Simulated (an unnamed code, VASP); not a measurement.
## SnCl2: VASP beside the unnamed code

One calculation is typed for both programs; each brings its own data sets. How far apart do they land? The cell is generated by rule, not measured, and may not be a known phase. The cell is taken from a series of runs on this material, whose earlier steps may have relaxed, scaled, displaced or heated it; both programs get it as it stands.

Method: plane waves, with VASP 6.6.1 beside it; PBEsol, in the unnamed code.

The structure was built from a prototype and need not be the compound's stable phase.

**1. The structure**

It takes space group P-3m1 (No. 164, trigonal). The conventional cell has a = 4.204 Å, b = 4.204 Å, c = 6.187 Å, α = 90.00°, β = 90.00°, γ = 120.00°. Nearest to Sn lie 6 Cl at 2.85 Å. Nearest to Cl lie 3 Sn at 2.85 Å. Farther neighbours and most contacts between anions are not listed.

**2. VASP: zone-centre phonons, PBEsol**

Second derivatives magnify differences that forces hide, and they need a tight electronic threshold.

Lines of VASP's logs that name or quote its potential files are left out.

The input, INCAR:

```
SYSTEM = SnCl2
PREC = Accurate
ENCUT = 500
EDIFF = 1E-08
NELM = 120
ISMEAR = 0
SIGMA = 0.01
LREAL = .FALSE.
ALGO = Normal
GGA = PS
NBANDS = 20
LORBIT = 11
LWAVE = .FALSE.
LCHARG = .FALSE.
ISIF = 2
IBRION = 8
LEPSILON = .TRUE.
LASPH = .TRUE.
GGA_COMPAT = .FALSE.
EFERMI = MIDGAP
KPAR = 2
```

The input, POSCAR:

```
SnCl2
1.0
    4.2044723436      0.0000000000      0.0000000000
   -2.1022361718      3.6411798590      0.0000000000
    0.0000000000      0.0000000000      6.1865969058
Sn Cl
1 2
Direct
    0.0000000000      0.0000000000      0.0000000000
    0.3333333333      0.6666666667      0.2403134698
    0.6666666667      0.3333333333      0.7596865302
```

The input, KPOINTS:

```
Automatic mesh
0
Gamma
9 9 4
0 0 0
```

PAW data sets: Sn_d and Cl (PBE family, release 64).

Command:

```bash
$ mpirun -np 2 vasp_std
```

Numbers of over 12 decimals in the logs are rounded to 6 here.

Log:

```text
[banner, memory and clock lines left out]
running    2 mpi-ranks, on    1 nodes
 distrk:  each k-point on    1 cores,    2 groups
 distr:  one band on    1 cores,    1 groups

 POSCAR found type information on POSCAR SnCl
 POSCAR found :  2 types and       3 ions
|                                                                             |
|               ----> ADVICE to this user running VASP <----                  |
|                                                                             |
|     You enforced a specific xc type in the INCAR file but a different       |
|     [... a line on the potential file left out ...]
|     I HOPE YOU KNOW WHAT YOU ARE DOING!                                     |
|                                                                             |

 LDA part: xc-table for (Slater+PW92), standard interpolation
 POSCAR, INCAR and KPOINTS ok, starting setup
 FFT: planning ... GRIDC
 FFT: planning ... GRID_SOFT
 FFT: planning ... GRID
 WAVECAR not read
 entering main loop
       N       E                     dE             d eps       ncg     rms          rms(c)
DAV:   1     0.243496425549E+03    0.24350E+03   -0.12749E+04  1736   0.146E+03
DAV:   2     0.199866762985E+02   -0.22351E+03   -0.21365E+03  1972   0.378E+02
DAV:   3    -0.102551578235E+02   -0.30242E+02   -0.29780E+02  2092   0.129E+02
DAV:   4    -0.114291810382E+02   -0.11740E+01   -0.11711E+01  2008   0.285E+01
DAV:   5    -0.114694418087E+02   -0.40261E-01   -0.40257E-01  2408   0.529E+00    0.562E+00
DAV:   6    -0.110583688660E+02    0.41107E+00   -0.10957E+00  2568   0.685E+00    0.328E+00
DAV:   7    -0.110450220710E+02    0.13347E-01   -0.19094E-01  1972   0.228E+00    0.153E+00
DAV:   8    -0.110479349497E+02   -0.29129E-02   -0.23093E-02  1840   0.129E+00    0.146E-01
DAV:   9    -0.110480823032E+02   -0.14735E-03   -0.25434E-03  2680   0.354E-01    0.966E-02
DAV:  10    -0.110483302533E+02   -0.24795E-03   -0.28335E-04  1832   0.101E-01    0.435E-02
DAV:  11    -0.110484083454E+02   -0.78092E-04   -0.83754E-05  1896   0.616E-02    0.953E-03
DAV:  12    -0.110484120192E+02   -0.36737E-05   -0.72034E-06  2128   0.190E-02    0.430E-03
DAV:  13    -0.110484129131E+02   -0.89395E-06   -0.21406E-06  1844   0.107E-02    0.884E-04
DAV:  14    -0.110484129155E+02   -0.24315E-08   -0.17805E-07  2112   0.287E-03    0.933E-04
DAV:  15    -0.110484129246E+02   -0.90345E-08   -0.51907E-08  1840   0.131E-03
   1 F= -.11048413E+02 E0= -.11048413E+02  d E =0.000000E+00
 Linear response reoptimize wavefunctions to high precision
DAV:   1    -0.110484129379E+02   -0.13276E-07   -0.63611E-09  2048   0.600E-04
DAV:   2    -0.110484129380E+02   -0.10232E-09   -0.23905E-10  1140   0.107E-04
DAV:   3    -0.110484129379E+02    0.13188E-10   -0.26741E-11  1044   0.479E-05
 Linear response G [H, r] |phi>, progress :
  Direction:   1
       N       E                     dE             d eps       ncg     rms
RMM:   1    -0.741934313696E+02   -0.74193E+02    0.45481E+02  2411   0.218E+02
RMM:   2    -0.905966588788E+02   -0.16403E+02   -0.62101E+01  3497   0.421E+01
RMM:   3    -0.909334140900E+02   -0.33676E+00   -0.25391E+00  3357   0.116E+01
RMM:   4    -0.909567151191E+02   -0.23301E-01   -0.19085E-01  3502   0.322E+00
RMM:   5    -0.909606606474E+02   -0.39455E-02   -0.49025E-02  3730   0.104E+00
RMM:   6    -0.909598405295E+02    0.82012E-03   -0.51346E-03  3752   0.387E-01
RMM:   7    -0.909600069673E+02   -0.16644E-03   -0.15279E-03  3852   0.133E-01
RMM:   8    -0.909599970986E+02    0.98687E-05   -0.46547E-04  3799   0.604E-02
RMM:   9    -0.909599716166E+02    0.25482E-04    0.34739E-05  3862   0.249E-02
RMM:  10    -0.909599746528E+02   -0.30362E-05    0.66452E-05  3725   0.151E-02
RMM:  11    -0.909599681891E+02    0.64637E-05    0.66434E-05  3571   0.883E-03
RMM:  12    -0.909599741943E+02   -0.60052E-05   -0.39383E-05  3210   0.660E-03
RMM:  13    -0.909599676253E+02    0.65690E-05   -0.39572E-05  2875   0.505E-03
RMM:  14    -0.909599747048E+02   -0.70795E-05   -0.47824E-05  2663   0.440E-03
RMM:  15    -0.909599660397E+02    0.86651E-05   -0.38569E-05  2633   0.403E-03
RMM:  16    -0.909599757502E+02   -0.97105E-05   -0.75154E-05  2537   0.388E-03
RMM:  17    -0.909599661980E+02    0.95522E-05   -0.26278E-05  2557   0.374E-03
RMM:  18    -0.909599768950E+02   -0.10697E-04   -0.59026E-05  2521   0.367E-03
 Linear response G [H, r] |phi>, progress :
  Direction:   2
       N       E                     dE             d eps       ncg     rms
RMM:   1    -0.737246427446E+02   -0.73725E+02    0.45745E+02  2418   0.218E+02
RMM:   2    -0.896057360742E+02   -0.15881E+02   -0.55839E+01  3499   0.416E+01
RMM:   3    -0.901371853306E+02   -0.53145E+00   -0.19998E+00  3315   0.112E+01
RMM:   4    -0.901597885570E+02   -0.22603E-01   -0.18852E-01  3548   0.327E+00
[...]
dielectric tensor                  component  1 :     4.704    -0.260     0.017
 Linear response to external field, progress :
  Direction:   2
       N       E                     dE             d eps       ncg     rms          rms(c)
RMM:   1    -0.798410659369E+00   -0.79841E+00   -0.24241E+00  6152   0.762E+00
RMM:   2    -0.109528083524E+01   -0.29687E+00   -0.97257E-02  7531   0.177E+00    0.206E+00
RMM:   3    -0.100531095954E+01    0.89970E-01   -0.11644E-01  6983   0.173E+00    0.103E+00
[...]
RMM:  16    -0.574397681860E+00    0.18302E-06   -0.11572E-06  1716   0.982E-05    0.130E-05
RMM:  17    -0.574397747190E+00   -0.65330E-07    0.34308E-07  1206   0.771E-05    0.358E-06
 change of polarisation eV/A/(eV/A) component  3 :     0.039    -0.026     1.036
 dielectric tensor                  component  3 :     0.075    -0.050     2.978
 Linear response DOF=           4
 Linear response progress:
  Degree of freedom:   1/  4
       N       E                     dE             d eps       ncg     rms          rms(c)
RMM:   1    -0.215024752016E+00   -0.21502E+00    0.16050E-01  4678   0.904E+00
RMM:   2    -0.219153592720E+00   -0.41288E-02   -0.14179E-02  6834   0.776E-01    0.796E-02
RMM:   3    -0.218782319090E+00    0.37127E-03   -0.11340E-03  7337   0.222E-01    0.438E-02
RMM:   4    -0.218354021640E+00    0.42830E-03   -0.12731E-04  7413   0.767E-02    0.131E-02
RMM:   5    -0.218321658286E+00    0.32363E-04   -0.14494E-05  7861   0.245E-02    0.603E-03
RMM:   6    -0.218332723163E+00   -0.11065E-04   -0.15588E-06  7179   0.941E-03    0.183E-03
RMM:   7    -0.218335729944E+00   -0.30068E-05   -0.88763E-07  7889   0.358E-03    0.105E-03
RMM:   8    -0.218337006686E+00   -0.12767E-05   -0.47704E-08  7190   0.187E-03    0.192E-04
RMM:   9    -0.218337066580E+00   -0.59894E-07    0.88794E-08  8275   0.766E-04    0.455E-05
RMM:  10    -0.218337453952E+00   -0.38737E-06   -0.72530E-08  7749   0.390E-04    0.405E-05
RMM:  11    -0.218337347639E+00    0.10631E-06   -0.65133E-09  8064   0.196E-04    0.943E-06
RMM:  12    -0.218337348508E+00   -0.86894E-09   -0.27986E-08  8199   0.102E-04    0.572E-06
 first order change of Fermi-energy   0.13451E-04
 force on displaced ion       1 direction 1 :  -0.588   0.000   0.000
 Born effective charge ion    1 direction 1 :   4.214   0.000   0.000
 Linear response progress:
  Degree of freedom:   2/  4
       N       E                     dE             d eps       ncg     rms          rms(c)
RMM:   1    -0.224535802048E+00   -0.22454E+00    0.23954E-01  2192   0.974E+00
RMM:   2    -0.228553843656E+00   -0.40180E-02   -0.15407E-02  3086   0.792E-01    0.138E-01
RMM:   3    -0.228097202998E+00    0.45664E-03   -0.14576E-03  3434   0.235E-01    0.106E-01
RMM:   4    -0.227970340238E+00    0.12686E-03   -0.13541E-04  3316   0.744E-02    0.562E-02
RMM:   5    -0.228005590613E+00   -0.35250E-04   -0.48665E-05  3168   0.405E-02    0.118E-02
RMM:   6    -0.228082921462E+00   -0.77331E-04   -0.75826E-06  3311   0.145E-02    0.629E-03
RMM:   7    -0.228136638543E+00   -0.53717E-04   -0.30155E-06  3173   0.627E-03    0.139E-03
RMM:   8    -0.228127855067E+00    0.87835E-05   -0.15959E-06  3576   0.198E-03    0.350E-04
RMM:   9    -0.228129152991E+00   -0.12979E-05   -0.23053E-07  3257   0.998E-04    0.195E-04
RMM:  10    -0.228129755106E+00   -0.60211E-06   -0.55885E-08  3624   0.309E-04    0.657E-05
RMM:  11    -0.228130146823E+00   -0.39172E-06    0.84917E-09  3202   0.201E-04    0.247E-05
RMM:  12    -0.228129875398E+00    0.27143E-06   -0.43838E-08  3588   0.811E-05    0.114E-05
RMM:  13    -0.228129871216E+00    0.41826E-08    0.57820E-09  3488   0.446E-05    0.369E-06
 first order change of Fermi-energy   0.31186E-04
 force on displaced ion       1 direction 3 :   0.000  -0.000  -5.400
 Born effective charge ion    1 direction 3 :   0.000   0.000   1.458
 Linear response progress:
  Degree of freedom:   3/  4
       N       E                     dE             d eps       ncg     rms          rms(c)
RMM:   1    -0.194076784251E+00   -0.19408E+00    0.30693E-02 14746   0.227E+00
RMM:   2    -0.193808624400E+00    0.26816E-03   -0.22923E-03 11775   0.400E-01    0.734E-02
RMM:   3    -0.194248308745E+00   -0.43968E-03   -0.20853E-04 11965   0.123E-01    0.339E-02
RMM:   4    -0.194648097713E+00   -0.39979E-03   -0.12082E-04 11988   0.708E-02    0.884E-03
RMM:   5    -0.194642112254E+00    0.59855E-05   -0.19856E-05 13208   0.297E-02    0.526E-03
RMM:   6    -0.194609717350E+00    0.32395E-04   -0.20545E-06 12530   0.765E-03    0.155E-03
RMM:   7    -0.194624230435E+00   -0.14513E-04   -0.76666E-07 12605   0.255E-03    0.822E-04
RMM:   8    -0.194624293422E+00   -0.62987E-07   -0.97380E-07 12855   0.780E-04    0.179E-04
RMM:   9    -0.194621398625E+00    0.28948E-05    0.24194E-06 13030   0.348E-04    0.603E-05
RMM:  10    -0.194621979367E+00   -0.58074E-06   -0.98111E-07 13479   0.168E-04    0.298E-05
RMM:  11    -0.194622180468E+00   -0.20110E-06    0.63596E-07 13486   0.966E-05    0.977E-06
RMM:  12    -0.194622016300E+00    0.16417E-06    0.14413E-07 13548   0.538E-05    0.314E-06
RMM:  13    -0.194622053042E+00   -0.36742E-07   -0.67893E-08 12240   0.365E-05    0.972E-07
RMM:  14    -0.194622050932E+00    0.21101E-08    0.54668E-08 11093   0.305E-05    0.237E-07
 first order change of Fermi-energy  -0.10086E-04
 force on displaced ion       2 direction 1 :  -1.561   0.000   0.000
 Born effective charge ion    2 direction 1 :  -2.107   0.000   0.000
 Linear response progress:
  Degree of freedom:   4/  4
       N       E                     dE             d eps       ncg     rms          rms(c)
RMM:   1    -0.210007091873E+00   -0.21001E+00    0.17968E-02  3847   0.226E+00
RMM:   2    -0.209641671890E+00    0.36542E-03   -0.18698E-03  3139   0.387E-01    0.114E-01
RMM:   3    -0.209828793829E+00   -0.18712E-03   -0.27113E-04  2983   0.138E-01    0.598E-02
RMM:   4    -0.209996965643E+00   -0.16817E-03   -0.11085E-04  3351   0.639E-02    0.258E-02
RMM:   5    -0.210044776764E+00   -0.47811E-04   -0.22750E-05  3365   0.349E-02    0.703E-03
RMM:   6    -0.210014509502E+00    0.30267E-04   -0.21600E-06  3131   0.830E-03    0.284E-03
RMM:   7    -0.210004024607E+00    0.10485E-04   -0.39867E-07  3299   0.405E-03    0.720E-04
RMM:   8    -0.210006699813E+00   -0.26752E-05   -0.61129E-08  3301   0.964E-04    0.337E-04
RMM:   9    -0.210007195019E+00   -0.49521E-06   -0.57652E-08  3239   0.504E-04    0.126E-04
RMM:  10    -0.210007222902E+00   -0.27883E-07   -0.13252E-07  3329   0.243E-04    0.257E-05
RMM:  11    -0.210007017326E+00    0.20558E-06   -0.50599E-08  3267   0.116E-04    0.135E-05
RMM:  12    -0.210007023450E+00   -0.61237E-08   -0.29120E-07  3395   0.660E-05    0.271E-06
RMM:  13    -0.210007031493E+00   -0.80430E-08   -0.38468E-08  3385   0.424E-05    0.136E-06
 first order change of Fermi-energy  -0.52563E+00
 force on displaced ion       2 direction 3 :  -0.000   0.000  -3.312
 Born effective charge ion    2 direction 3 :  -0.000   0.000  -0.729
 Born effective charges drift removed
 Linear response finished
```

(Continued in part 2 of 3.)

[Lines on the potential files, build, host, timing and source positions are cut from VASP's logs without a mark.]

[Logs are printed without paths, hosts, clocks, repeated set-up lines and the standing remarks that a program may print on its own settings, such as how far it seeks lower states.]

[Hosts, paths, dates, database ids (printed as entryN), source tags and the programs' standing remarks are cut or masked in the printed files.]

[VASP runs that did not converge can be left out without a line of their own.]
